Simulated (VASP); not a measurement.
Computed with PBEsol GGA, VASP's PBE PAW potentials (set 64) (plane waves; VASP).

The input files of a VASP run:

**INCAR**
```
SYSTEM = K2S
PREC = Accurate
ENCUT = 520
EDIFF = 1E-7
NELM = 100
ALGO = Normal
LREAL = .FALSE.
LASPH = .TRUE.
ISMEAR = 0
SIGMA = 0.05
GGA = PS
LWAVE = .FALSE.
LCHARG = .FALSE.
ISIF = 2
```

File KPOINTS:
```
Automatic mesh
0
Gamma
5 5 5
0 0 0
```

File POSCAR:
```
K2S
5.3024790
  0.0000000000   0.7071067576   0.7071067576
  0.7071067576   0.0000000000   0.7071067576
  0.7071067576   0.7071067576   0.0000000000
K S
2 1
Cartesian
  0.3535533788   0.3535533788   0.3535533788
  1.0606601364   1.0606601364   1.0606601364
  0.7071067576   1.4142135152   0.7071067576
```

POTCAR, in this order: K_sv S (PBE.64 set). Program: vasp_std.

Output of the run:

**OSZICAR**
```
       N       E                     dE             d eps       ncg     rms          rms(c)
DAV:   1     0.143454681656E+03    0.14345E+03   -0.10920E+04   320   0.127E+03
DAV:   2     0.535143950983E+00   -0.14292E+03   -0.13910E+03   352   0.333E+02
DAV:   3    -0.109633353319E+02   -0.11498E+02   -0.11484E+02   616   0.736E+01
DAV:   4    -0.111826695212E+02   -0.21933E+00   -0.21930E+00   432   0.997E+00
DAV:   5    -0.111927901953E+02   -0.10121E-01   -0.10121E-01   528   0.134E+00    0.492E+00
DAV:   6    -0.991524814046E+01    0.12775E+01   -0.40371E+00   368   0.860E+00    0.439E+00
DAV:   7    -0.983583366008E+01    0.79414E-01   -0.92958E-01   408   0.363E+00    0.332E+00
DAV:   8    -0.984935939481E+01   -0.13526E-01   -0.25892E-01   360   0.223E+00    0.855E-01
DAV:   9    -0.983729208155E+01    0.12067E-01   -0.80767E-02   400   0.912E-01    0.526E-01
DAV:  10    -0.984121999565E+01   -0.39279E-02   -0.64024E-03   336   0.388E-01    0.125E-01
DAV:  11    -0.984122353890E+01   -0.35432E-05   -0.18449E-03   496   0.148E-01    0.839E-02
DAV:  12    -0.984146602963E+01   -0.24249E-03   -0.52517E-04   336   0.906E-02    0.325E-02
DAV:  13    -0.984148145062E+01   -0.15421E-04   -0.72849E-05   440   0.320E-02    0.590E-03
DAV:  14    -0.984148205681E+01   -0.60619E-06   -0.78109E-06   448   0.980E-03    0.601E-03
DAV:  15    -0.984148223165E+01   -0.17484E-06   -0.17402E-06   344   0.552E-03    0.279E-03
DAV:  16    -0.984148219142E+01    0.40226E-07   -0.13520E-07   304   0.196E-03
   1 F= -.98414822E+01 E0= -.98414822E+01  d E =-.556734E-12
```

**OUTCAR**
```
------------------------ aborting loop because EDIFF is reached ----------------------------------------
  FORCE on cell =-STRESS in cart. coord.  units (eV):
  Direction    XX          YY          ZZ          XY          YZ          ZX
  --------------------------------------------------------------------------------------
  Total       -0.7231218     -0.7231218     -0.7231218     -0.0000000      0.0000000     -0.0000000
  in kB      -10.9900629    -10.9900629    -10.9900629     -0.0000000      0.0000000     -0.0000000
  external PRESSURE =     -10.9900629 kB  Pullay stress =       0.0000000 kB
  volume of cell :      105.42
      direct lattice vectors                 reciprocal lattice vectors
     0.000000000  3.749418733  3.749418733    -0.133354004  0.133354004  0.133354004
     3.749418733  0.000000000  3.749418733     0.133354004 -0.133354004  0.133354004
     3.749418733  3.749418733  0.000000000     0.133354004  0.133354004 -0.133354004
  FREE ENERGIE OF THE ION-ELECTRON SYSTEM (eV)
  ---------------------------------------------------
  free  energy   TOTEN  =        -9.8414821914 eV

  energy  without entropy=       -9.8414821914  energy(sigma->0) =       -9.84148219
```
(Selected blocks of OUTCAR.)

OUTCAR:
```
 val. band max:       -0.5777323048   @ k =  -0.4000   0.4000   0.0000

 cond. band min:       1.6194288926   @ k =   0.0000   0.0000   0.0000


 Fermi energy:        -0.3403094359

 k-point     1 :       0.0000    0.0000    0.0000
  band No.  band energies     occupation
      1     -29.6737      2.00000
      2     -29.6010      2.00000
      3     -13.3238      2.00000
      4     -13.3238      2.00000
      5     -13.3238      2.00000
      6     -13.1045      2.00000
      7     -13.1045      2.00000
      8     -13.1045      2.00000
      9     -10.1308      2.00000
     10      -0.7369      2.00000
     11      -0.7369      2.00000
     12      -0.7369      2.00000
     13       1.6194      0.00000
     14       4.8370      0.00000
     15       4.8370      0.00000
     16       6.7540      0.00000

 k-point     2 :       0.2000    0.0000    0.0000
  band No.  band energies     occupation
      1     -29.6665      2.00000
      2     -29.6076      2.00000
      3     -13.3158      2.00000
      4     -13.3054      2.00000
      5     -13.3054      2.00000
      6     -13.1561      2.00000
      7     -13.1279      2.00000
      8     -13.1279      2.00000
      9     -10.0663      2.00000
     10      -0.9740      2.00000
     11      -0.6978      2.00000
     12      -0.6978      2.00000
     13       2.3537      0.00000
     14       4.8874      0.00000
     15       4.8874      0.00000
     16       6.0119      0.00000

 k-point     3 :       0.4000    0.0000    0.0000
  band No.  band energies     occupation
      1     -29.6478      2.00000
      2     -29.6254      2.00000
      3     -13.3087      2.00000
      4     -13.2548      2.00000
      5     -13.2548      2.00000
      6     -13.2287      2.00000
      7     -13.1865      2.00000
      8     -13.1865      2.00000
      9      -9.9689      2.00000
     10      -1.1666      2.00000
     11      -0.6343      2.00000
     12      -0.6343      2.00000
     13       3.5380      0.00000
...
```

The compound is K2S in the antifluorite structure. This cell is one point of a volume scan, at 1.06 of the reference volume.
